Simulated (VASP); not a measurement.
```
FeSi63
1.0
   10.93707     0.00000     0.00000
    0.00000    10.93707     0.00000
    0.00000     0.00000    10.93707
Si Fe
63 1
Direct
  0.50000   0.00000   0.00000
  0.62500   0.12500   0.12500
  0.75000   0.25000   0.00000
  0.87500   0.37500   0.12500
  0.75000   0.00000   0.25000
  0.87500   0.12500   0.37500
  0.00000   0.00000   0.00000
  0.12500   0.12500   0.12500
  0.25000   0.25000   0.00000
  0.37500   0.37500   0.12500
  0.50000   0.50000   0.00000
  0.62500   0.62500   0.12500
  0.75000   0.75000   0.00000
  0.87500   0.87500   0.12500
  0.25000   0.00000   0.25000
  0.37500   0.12500   0.37500
  0.50000   0.25000   0.25000
  0.62543   0.37930   0.37866
  0.75000   0.50000   0.25000
  0.87500   0.62500   0.37500
  0.50000   0.00000   0.50000
  0.62500   0.12500   0.62500
  0.75000   0.25000   0.50000
  0.87500   0.37500   0.62500
  0.75000   0.00000   0.75000
  0.87500   0.12500   0.87500
  0.00000   0.50000   0.00000
  0.12500   0.62500   0.12500
  0.25000   0.75000   0.00000
  0.37500   0.87500   0.12500
  0.00000   0.25000   0.25000
  0.12500   0.37500   0.37500
  0.25000   0.50000   0.25000
  0.37597   0.62676   0.37537
  0.50000   0.75000   0.25000
  0.62500   0.87500   0.37500
  0.00000   0.00000   0.50000
  0.12500   0.12500   0.62500
  0.25000   0.25000   0.50000
  0.37612   0.37931   0.62652
  0.62281   0.62123   0.62660
  0.75000   0.75000   0.50000
  0.87500   0.87500   0.62500
  0.25000   0.00000   0.75000
  0.37500   0.12500   0.87500
  0.50000   0.25000   0.75000
  0.62500   0.37500   0.87500
  0.75000   0.50000   0.75000
  0.87500   0.62500   0.87500
  0.00000   0.75000   0.25000
  0.12500   0.87500   0.37500
  0.00000   0.50000   0.50000
  0.12500   0.62500   0.62500
  0.25000   0.75000   0.50000
  0.37500   0.87500   0.62500
  0.00000   0.25000   0.75000
  0.12500   0.37500   0.87500
  0.25000   0.50000   0.75000
  0.37500   0.62500   0.87500
  0.50000   0.75000   0.75000
  0.62500   0.87500   0.87500
  0.00000   0.75000   0.75000
  0.12500   0.87500   0.87500
  0.49951   0.49746   0.50355
```
Starting moments (μB; 3.0 on Fe and 0.0 on every Si; listed here for the first Si sites only, Si Si Si Si Si Si Si Si Si Si Si Si Si Si Si Si Si Si Si Si Si Si Si Si Si Si Si Si Si Si Si Si Si Si Si Si Si Si Si Si Si Si Si Si Si Si Si Si Si Si Si Si Si Si Si Si Si Si Si Si): 0.0 0.0 0.0 0.0 0.0 0.0 0.0 0.0 0.0 0.0 0.0 0.0 0.0 0.0 0.0 0.0 0.0 0.0 0.0 0.0 0.0 0.0 0.0 0.0 0.0 0.0 0.0 0.0 0.0 0.0 0.0 0.0 0.0 0.0 0.0 0.0 0.0 0.0 0.0 0.0 0.0 0.0 0.0 0.0 0.0 0.0 0.0 0.0 0.0 0.0 0.0 0.0 0.0 0.0 0.0 0.0 0.0 0.0 0.0 0.0.

The numbers are results of PBE GGA, VASP's PBE PAW potentials (set 64) (plane waves; VASP 6.6.1), not measurements. Run with PREC = Normal, LREAL = Auto, ISYM = 0, EDIFF = 1E-5, 400 eV cut-off, 1×1×1 Γ-centred mesh, Gaussian smearing of 0.050 eV, potentials Si Fe.

The supercell is sampled at Γ alone, which is coarse: total energies, pressure and levels can be off, energies of defects by several tenths of an eV.

Question: The ions are relaxed. Give the cell that the relaxation ends in.

Answer: 
```
FeSi63
1.0
   10.93707     0.00000     0.00000
    0.00000    10.93707     0.00000
    0.00000     0.00000    10.93707
Si Fe
63 1
Direct
  0.50012   0.00023   0.00019
  0.62540   0.12549   0.12580
  0.75004   0.24987   0.00010
  0.87452   0.37459   0.12572
  0.75002   0.99979   0.25020
  0.87458   0.12556   0.37467
  0.00001   0.99996   0.00002
  0.12496   0.12493   0.12500
  0.25013   0.25003   0.00038
  0.37537   0.37521   0.12525
  0.49998   0.49986   0.00018
  0.62479   0.62478   0.12498
  0.74999   0.74997   0.00015
  0.87507   0.87504   0.12497
  0.25014   0.00042   0.25023
  0.37543   0.12527   0.37544
  0.49967   0.25189   0.25196
  0.61913   0.38146   0.38139
  0.74853   0.50080   0.25166
  0.87506   0.62481   0.37538
  0.50003   0.99999   0.50002
  0.62472   0.12504   0.62476
  0.74845   0.25165   0.50069
  0.87511   0.37515   0.62485
  0.74991   0.00015   0.74997
  0.87505   0.12487   0.87507
  0.99990   0.49996   0.00036
  0.12541   0.62538   0.12565
  0.24993   0.75007   0.00011
  0.37456   0.87486   0.12550
  0.00027   0.25004   0.25014
  0.12520   0.37519   0.37531
  0.25160   0.49939   0.25160
  0.38059   0.61980   0.38064
  0.50076   0.74874   0.25136
  0.62487   0.87488   0.37542
  0.99988   0.00008   0.50013
  0.12551   0.12540   0.62542
  0.25173   0.25171   0.49967
  0.38056   0.38114   0.61989
  0.61916   0.61903   0.61973
  0.74840   0.74825   0.49967
  0.87445   0.87459   0.62545
  0.25005   0.99988   0.75005
  0.37458   0.12548   0.87470
  0.50063   0.25151   0.74862
  0.62483   0.37503   0.87522
  0.74865   0.49911   0.74882
  0.87464   0.62538   0.87471
  0.99987   0.75000   0.25013
  0.12540   0.87479   0.37465
  0.00011   0.49988   0.49997
  0.12487   0.62482   0.62482
  0.25136   0.74871   0.50080
  0.37526   0.87508   0.62488
  0.99993   0.24992   0.75005
  0.12529   0.37452   0.87495
  0.25115   0.50092   0.74901
  0.37515   0.62488   0.87538
  0.49926   0.74853   0.74877
  0.62537   0.87467   0.87470
  0.00003   0.75000   0.74998
  0.12492   0.87501   0.87504
  0.49948   0.50059   0.50036
``` The cell ends with 0.00 μB, on the first 30 sites 0.00 0.00 0.00 0.00 0.00 0.00 0.00 0.00 0.00 0.00 0.00 0.00 0.00 0.00 0.00 0.00 0.00 0.00 0.00 0.00 0.00 0.00 0.00 0.00 0.00 0.00 0.00 0.00 0.00 0.00 μB.

The relaxation takes 10 ionic steps. The electronic self-consistency ran out of iterations during the run, most likely at step 1: its energy, force and pressure are unreliable, and the large drop to step 2 is not a gain from moving the ions.

```csv
step,E(σ→0) (eV),max force (eV/Å),pressure (GPa),volume (Å³)
1,-341.3526,1.189,3.22,1308.29
2,-342.9020,0.666,0.11,1308.29
3,-342.9021,0.666,0.12,1308.29
4,-342.9540,0.250,0.10,1308.29
5,-342.9631,0.171,0.10,1308.29
6,-342.9728,0.095,0.09,1308.29
7,-342.9738,0.108,0.09,1308.29
8,-342.9765,0.036,0.09,1308.29
9,-342.9766,0.043,0.09,1308.29
10,-342.9772,0.020,0.09,1308.29
```

The cell is a supercell with a defect, built from Si (diamond): Fe_Si.
